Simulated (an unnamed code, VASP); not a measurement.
# Cross-check of GeF2 between VASP and the unnamed code, part 3 of 3

Aim: how closely do two programs agree when they are given the same cell, functional and k mesh? The cell is taken from a series of runs on this material, whose earlier steps may have relaxed, scaled, displaced or heated it; both programs get it as it stands.

VASP 6.6.1 and the unnamed code.

So far: unnamed code: zone-centre phonons, PBE, pair 1; VASP: zone-centre phonons, PBE, pair 1; Differences; the unnamed code: zone-centre phonons, PBE, pair 2; VASP: zone-centre phonons, PBE, pair 2; Comparison.

### 8. The unnamed code: zone-centre phonons, PBE, pair 3

Level of this step: the unnamed code beside VASP: Kohn-Sham DFT, plane waves, PBE (unnamed code).

Second derivatives magnify differences that forces hide, and they need a tight electronic threshold.

The cell is taken from a series of runs on this material, whose earlier steps may have relaxed, scaled, displaced or heated it; both programs get it as it stands.

The input, input.yaml:

```yaml
crystal:
  lattice:
    - [3.5931813012, 0.0, 0.0]
    - [-1.7965906506, 3.2362577388, 0.0]
    - [0.0, 0.0, 27.6]
  atoms:
    - { symbol: Ge, position: [0.0, 0.0, 0.3623188406] }
    - { symbol: F, position: [0.333679097, 0.6673581939, 0.3959285873] }
    - { symbol: F, position: [0.666320903, 0.3326418061, 0.3287090939] }
  periodic: [true, true, false]
kpoints:
  mp_grid: { grid: [9, 9, 1] }
hamiltonian:
  xc: pbe
  pseudopotentials: { kind: paw, paw: { folder: soft_1 } }
scf:
  occupations: { method: fixed }
output:
  eigenvalues: true
phonons:
  method: dfpt
```

On the command line:

```
dft run input.yaml --threads 4 --pin off --max-ram 16384MiB --backend cpu --events-out ev --progress --plain --runs-dir out
```

Numbers of over 12 decimals in the logs are rounded to 6 here.

What it wrote:

```text
[...]
Crystal: 3 atoms, lattice volume = 320.946 Å³
Basis set: ecut = 420 eV, 6257 PW (Γ), exchange–correlation on 50×50×384 points (8 copies of the dense FFT grid, shifted against one another)
Bands: 18, of which v1, the nominal top of the filled ones, is band 14 counted from 1 (13 counted from 0)
Symmetry: 4 space group operations
[...]
k-point 24: bands = [... 10 lower, -10.0155, -9.5045, -9.2890, -7.2351, -2.6483, -1.7467, -0.1004, 1.8115]
  ° read free of the cell's end (the report's vacuum.weakly_bound_levels)
[...]
ASR residual: 8.994e-5 → 0.000e0 eV/Å²; symmetrization residual: 6.625e-6 eV/Å²
[...]
ASR residual per site (eV/Å²): 1.28e-5 8.99e-5 8.52e-5
  Γ frequencies (cm⁻¹): -179.13 -178.60 0.00 0.00 0.00 205.41 220.82 245.95 265.78
[...]
[key lines of the parts left out:]
SCF converged after 11 iterations
Free energy (F): -5911.705773 eV
Fermi energy:    -6.873207 eV
```

It took 41 s on 4 threads of Arm Neoverse V1, shared host; peak memory 0.95 GiB.

### 9. VASP: zone-centre phonons, PBE, pair 3

The same cell, functional and mesh now go to VASP, with its own data sets.

The input, INCAR:

```
SYSTEM = GeF2
PREC = Accurate
ENCUT = 600
EDIFF = 1E-08
NELM = 120
ISMEAR = 0
SIGMA = 0.01
LREAL = .FALSE.
ALGO = Normal
GGA = PE
NBANDS = 20
LORBIT = 11
LWAVE = .FALSE.
LCHARG = .FALSE.
ISIF = 2
IBRION = 8
LASPH = .TRUE.
GGA_COMPAT = .FALSE.
EFERMI = MIDGAP
NELMDL = -8
KPAR = 2
```

The input, POSCAR:

```
GeF2
1.0
    3.5931813012      0.0000000000      0.0000000000
   -1.7965906506      3.2362577388      0.0000000000
    0.0000000000      0.0000000000     27.6000000000
Ge F
1 2
Direct
    0.0000000000      0.0000000000      0.3623188406
    0.3336790969      0.6673581939      0.3959285873
    0.6663209030      0.3326418061      0.3287090939
```

The input, KPOINTS:

```
Automatic mesh
0
Gamma
9 9 1
0 0 0
```

PAW data sets: Ge_d and F (PBE family, release 64).

On the command line:

```
mpirun -np 2 vasp_std
```

What it wrote:

```text
[... set-up lines as in an earlier step ...]
 entering main loop
       N       E                     dE             d eps       ncg     rms          rms(c)
DAV:   1     0.292317552695E+03    0.29232E+03   -0.12813E+04  1060   0.142E+03
DAV:   2     0.373246319398E+02   -0.25499E+03   -0.24591E+03  1400   0.311E+02
DAV:   3    -0.141002312839E+02   -0.51425E+02   -0.50561E+02  1368   0.159E+02
DAV:   4    -0.155558842677E+02   -0.14557E+01   -0.14514E+01  1340   0.352E+01
[...]
DAV:  25    -0.137102776018E+02   -0.89400E-07   -0.68217E-10  1052   0.370E-04    0.977E-06
DAV:  26    -0.137102776155E+02   -0.13707E-07    0.68486E-11   916   0.110E-04    0.865E-06
DAV:  27    -0.137102776237E+02   -0.82264E-08    0.12448E-10   812   0.110E-04
   1 F= -.13710278E+02 E0= -.13710278E+02  d E =0.000000E+00
 Linear response reoptimize wavefunctions to high precision
DAV:   1    -0.137102776295E+02   -0.58130E-08    0.16305E-10   972   0.472E-05
DAV:   2    -0.137102776295E+02    0.18190E-10    0.17573E-10   804   0.205E-05
 Linear response DOF=           6
 Linear response progress:
[...]
RMM:  10    -0.533066117829E+00    0.11230E-05   -0.82430E-09  1929   0.630E-04    0.260E-05
RMM:  11    -0.533066416904E+00   -0.29908E-06    0.22352E-09  1963   0.329E-04    0.186E-05
RMM:  12    -0.533066420742E+00   -0.38373E-08   -0.20618E-09  2037   0.170E-04    0.919E-06
 first order change of Fermi-energy   0.14525E+00
 force on displaced ion       2 direction 2 :   0.000  -0.883   0.192
 Linear response progress:
  Degree of freedom:   6/  6
       N       E                     dE             d eps       ncg     rms          rms(c)
RMM:   1    -0.565383874910E+00   -0.56538E+00    0.58150E-01  2094   0.427E+00
RMM:   2    -0.559340358757E+00    0.60435E-02   -0.11027E-02  1881   0.725E-01    0.788E-02
RMM:   3    -0.560322013700E+00   -0.98165E-03   -0.51301E-04  1839   0.145E-01    0.480E-02
RMM:   4    -0.561024017339E+00   -0.70200E-03   -0.17064E-04  1913   0.837E-02    0.189E-02
[...]
RMM:  17    -0.561248985502E+00    0.11184E-07   -0.17103E-08  2076   0.114E-04    0.453E-06
RMM:  18    -0.561248949922E+00    0.35580E-07   -0.27002E-08  2043   0.422E-05    0.272E-06
RMM:  19    -0.561248940227E+00    0.96944E-08   -0.93864E-10  2080   0.458E-05    0.200E-06
 first order change of Fermi-energy  -0.19340E+01
 force on displaced ion       2 direction 3 :   0.000   0.201  -3.714
 Linear response finished
```

Parts of OUTCAR (step 9):

```text
  Total       -0.4479674     -1.0378823     -0.0920414      0.0000000     -0.0066185      0.0000000
  in kB       -2.2362776     -5.1811644     -0.4594758      0.0000000     -0.0330401      0.0000000
  external PRESSURE =      -2.6256393 kB  Pullay stress =       0.0000000 kB

 POSITION                                       TOTAL-FORCE (eV/Angst)
 -----------------------------------------------------------------------------------
      0.00000      0.00000     10.00000         0.000000      0.000000     -0.000000
     -0.00000      2.15974     10.92763         0.000000     -0.003827      0.006112
      1.79659      1.07651      9.07237        -0.000000      0.003827     -0.006112
 -----------------------------------------------------------------------------------
    total drift:                                0.000001      0.000005      0.000092

[... 1 part as in an earlier step ...]

[... 1 further part left out ...]
```

### 10. Comparison

Both answers:

```csv
quantity,unnamed code,VASP,difference
"optical mode 1 (imaginary, printed as negative) (cm⁻¹)",-179.1,-174.1,-5.0
"optical mode 2 (imaginary, printed as negative) (cm⁻¹)",-178.6,-172.5,-6.1
optical mode 3 (cm⁻¹),205.4,210.3,-2.33 %
optical mode 4 (cm⁻¹),220.8,221.5,-0.29 %
optical mode 5 (cm⁻¹),245.9,248.1,-0.86 %
optical mode 6 (cm⁻¹),265.8,262.2,+1.36 %
```

Modes are paired by rising frequency, not by their patterns, so a pair may set unlike modes beside each other; they are those without the splitting of longitudinal modes. Where the cell holds vacuum, a pressure given here is an average over it and none of the material.

### 11. Summary of results

| Quantity | Value |
| --- | --- |
| r.m.s. difference of the optical zone-centre modes, each program's sorted by frequency (zone-centre phonons, PBE, pair 1) | 3.7 cm⁻¹ |
| difference in optical mode 3 (zone-centre phonons, PBE, pair 1) | -1.6 % |
| r.m.s. difference of the optical zone-centre modes, each program's sorted by frequency (zone-centre phonons, PBE, pair 2) | 3.9 cm⁻¹ |
| difference in optical mode 3 (zone-centre phonons, PBE, pair 2) | -2.1 % |
| r.m.s. difference of the optical zone-centre modes, each program's sorted by frequency (zone-centre phonons, PBE, pair 3) | 4.2 cm⁻¹ |
| difference in optical mode 3 (zone-centre phonons, PBE, pair 3) | -2.3 % |

In words: The r.m.s. difference of the optical zone-centre modes, each program's sorted by frequency is 3.7 cm⁻¹ (zone-centre phonons, PBE, pair 1). Among the rows given in per cent, the largest difference of the zone-centre phonons, PBE, pair 1 pair is in optical mode 3, -1.6 %. Among the rows given in per cent, the largest difference of the zone-centre phonons, PBE, pair 2 pair is in optical mode 3, -2.1 %. Among the rows given in per cent, the largest difference of the zone-centre phonons, PBE, pair 3 pair is in optical mode 3, -2.3 %. 1 further pair of this series is not shown here. How closely two codes agree says nothing of how well the functional describes the real material.

[Lines on the potential files, build, host, timing and source positions are cut from VASP's logs without a mark.]

[Logs are printed without paths, hosts, clocks, repeated set-up lines and the standing remarks that a program may print on its own settings, such as how far it seeks lower states.]

[Hosts, paths, dates, database ids (printed as entryN), source tags and the programs' standing remarks are cut or masked in the printed files.]

[VASP runs that did not converge can be left out without a line of their own.]
